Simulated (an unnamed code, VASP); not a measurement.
# Si2MoAs4 (MoSi2As4 monolayer) in two plane-wave programs, part 2 of 2

One calculation is typed for both programs; each brings its own data sets. How far apart do they land? The cell is taken from a series of runs on this material, whose earlier steps may have relaxed, scaled, displaced or heated it; both programs get it as it stands.

VASP 6.6.1 and the unnamed code.

So far: The starting structure; the unnamed code: single point, PBE with D3(BJ); VASP: single point, PBE with D3(BJ).

### 3. VASP: single point, PBE with D3(BJ) (continued)

Level of this step: PBE with D3(BJ); plane waves and PAW (As, Si, Mo_sv) (VASP).

Numbers of over 12 decimals in the logs are rounded to 6 here.

From OUTCAR (step 3):

```text
ion  position               nearest neighbor table
   1  0.000  0.000  0.322-   5 2.35   5 2.35   5 2.35
   2  0.333  0.667  0.446-   5 2.34   7 2.54   7 2.54   7 2.54
   3  0.333  0.667  0.554-   6 2.34   7 2.54   7 2.54   7 2.54
   4  0.000  0.000  0.678-   6 2.35   6 2.35   6 2.35
   5  0.333  0.667  0.363-   2 2.34   1 2.35   1 2.35   1 2.35
   6  0.333  0.667  0.637-   3 2.34   4 2.35   4 2.35   4 2.35
   7  0.000  0.000  0.500-   2 2.54   3 2.54   2 2.54   3 2.54   2 2.54   3 2.54

  LATTYP: Found a hexagonal cell.
 ALAT       =     3.5593460115
 C/A-ratio  =     7.8513156591

 Subroutine GETGRP returns: Found 12 space group operations
 (whereof 12 operations were pure point group operations)

The static configuration has the point symmetry D_3h.

 Found     37 irreducible k-points:

   k-points           NKPTS =     37   k-points in BZ     NKDIM =     37   number of bands    NBANDS=     28

   dimension x,y,z NGX =    24 NGY =   24 NGZ =  192
   dimension x,y,z NGXF=    48 NGYF=   48 NGZF=  384

   ENCUT  =  400.0 eV  29.40 Ry    5.42 a.u.   5.80  5.80 45.57*2*pi/ulx,y,z

   NELECT =      42.0000    total number of electrons

 k-points in reciprocal lattice and weights: Automatic mesh
   0.00000000  0.00000000  0.00000000       0.003
   0.05555556  0.00000000  0.00000000       0.019
   0.11111111  0.00000000  0.00000000       0.019
   0.16666667 -0.00000000  0.00000000       0.019
   0.22222222  0.00000000  0.00000000       0.019
   0.27777778 -0.00000000  0.00000000       0.019
   0.33333333 -0.00000000  0.00000000       0.019
   0.38888889 -0.00000000  0.00000000       0.019
   0.44444444  0.00000000  0.00000000       0.019
[...]
0.33333333  0.27777778  0.00000000       0.037
   0.33333333  0.33333333  0.00000000       0.006

 dipolmoment           0.000000      0.000000      0.000000 electrons x Angstroem

 average (electrostatic) potential at core
       1 -54.2280       2 -54.2420       3 -54.2420       4 -54.2280       5 -89.6956
       6 -89.6956       7 -81.3544

 E-fermi :   0.4014

 k-point     1 :       0.0000    0.0000    0.0000
  band No.  band energies     occupation
    ...
     17      -0.3961      2.00000
     18      -0.3961      2.00000
     19      -0.3436      2.00000
     20      -0.3436      2.00000
     21      -0.1979      2.00000
     22       2.8423      0.00000
     23       2.8423      0.00000
     24       2.9473      0.00000
     25       2.9673      0.00000
     26       3.0866      0.00000
    ...

 k-point     2 :       0.0556    0.0000    0.0000
  band No.  band energies     occupation
    ...
     17      -0.8206      2.00000
     18      -0.6220      2.00000
     19      -0.4932      2.00000
     20      -0.4343      2.00000
     21      -0.1744      2.00000
     22       2.6681      0.00000
     23       2.8283      0.00000
     24       2.9216      0.00000
     25       3.1109      0.00000
     26       3.2980      0.00000
    ...

 k-point     3 :       0.1111    0.0000    0.0000
  band No.  band energies     occupation
    ...
     17      -1.2934      2.00000
     18      -0.7729      2.00000
     19      -0.7398      2.00000
     20      -0.6646      2.00000
     21      -0.2192      2.00000
     22       2.3229      0.00000
     23       2.4151      0.00000
     24       3.0911      0.00000
     25       3.1132      0.00000
     26       3.5168      0.00000
    ...

 Edisp (eV)   -2.55344

  Total       0.10533     0.10533     0.23435    -0.00000     0.00000    -0.00000
  in kB       0.55042     0.55042     1.22457    -0.00000     0.00000    -0.00000
  external pressure =        0.78 kB  Pullay stress =        0.00 kB

  energy-cutoff  :      400.00
  volume of cell :      306.61
      direct lattice vectors                 reciprocal lattice vectors
     3.559346012  0.000000000  0.000000000     0.280950488  0.162206840  0.000000000
    -1.779673006  3.082484067  0.000000000     0.000000000  0.324413680  0.000000000
     0.000000000  0.000000000 27.945549076     0.000000000  0.000000000  0.035783874

 POSITION                                       TOTAL-FORCE (eV/Angst)
 -----------------------------------------------------------------------------------
      0.00000      0.00000      9.00000        -0.000000     -0.000000     -0.055243
     -0.00000      2.05499     12.47210         0.000000      0.000000      0.002328
     -0.00000      2.05499     15.47345        -0.000000     -0.000000     -0.002328
      0.00000      0.00000     18.94555        -0.000000      0.000000      0.055243
     -0.00000      2.05499     10.13037        -0.000000     -0.000000      0.022555
     -0.00000      2.05499     17.81518         0.000000      0.000000     -0.022555
      0.00000      0.00000     13.97277         0.000000     -0.000000     -0.000000
 -----------------------------------------------------------------------------------
    total drift:                               -0.000000      0.000000     -0.000000

  FREE ENERGIE OF THE ION-ELECTRON SYSTEM (eV)
  ---------------------------------------------------
  free  energy   TOTEN  =       -43.7792193158 eV

  energy  without entropy=      -43.7792193143  energy(sigma->0) =      -43.77921932

 vacuum level on the upper side and lower side of the slab         4.943         4.943

 total charge
# of ion       s       p       d       tot
------------------------------------------
    1        1.259   1.542   0.049   2.849
    2        1.208   1.573   0.065   2.845
    3        1.208   1.573   0.065   2.845
    4        1.259   1.542   0.049   2.849
    5        0.760   0.881   0.000   1.640
    6        0.760   0.881   0.000   1.640
    7        2.261   6.159   4.006  12.425
--------------------------------------------------
tot          8.713  14.148   4.233  27.094

[... 3 further parts left out ...]
```

### 4. Side by side

Known differences besides the potentials themselves: the data sets hold 82 valence electrons in the unnamed code (on its PAW soft_1 files) and 42 in VASP; the cutoff is 420 eV in the unnamed code and 400 eV in VASP. Total energies have different zeros and are not compared.

Both answers:

```
              quantity  unnamed  VASP  difference
gap on the k mesh (eV)   0.843  0.845      -0.001
```

A gap on the mesh is an upper bound, since the band edges may lie between its points. Where the cell holds vacuum, a pressure given here is an average over it and none of the material.

### 5. What came out

- difference in gap on the k mesh (single point, PBE with D3(BJ)): -0.0014 eV

In words: The difference in gap on the k mesh is -0.0014 eV (single point, PBE with D3(BJ)), within the 0.08 eV picked in this series as the mark of a large difference. The data sets hold unlike numbers of valence electrons (82 in the unnamed code and 42 in VASP), so part of the differences may come from the potentials. Such differences can come from data sets, numerical settings and the points named under the comparisons, not from the functional's error against experiment.

Run times and hardware (Si2MoAs4, 7 atoms, k-mesh 18×18×1), on shared hosts:

| program | run | level | cutoff | hardware | wall time |
| --- | --- | --- | --- | --- | --- |
| VASP | SCF | PBE+D3(BJ) | 400 eV | 2 MPI ranks of AMD EPYC 9R45 (Zen 5) | not given |
| unnamed code | SCF, bands and DOS | PBE-D3(BJ) | 420 eV | 4 threads of Arm Neoverse V2 | 27 s |

[Lines on the potential files, build, host, timing and source positions are cut from VASP's logs without a mark.]

[Logs are printed without paths, hosts, clocks, repeated set-up lines and the standing remarks that a program may print on its own settings, such as how far it seeks lower states.]

[Hosts, paths, dates, database ids (printed as entryN), source tags and the programs' standing remarks are cut or masked in the printed files.]

[VASP runs that did not converge can be left out without a line of their own.]
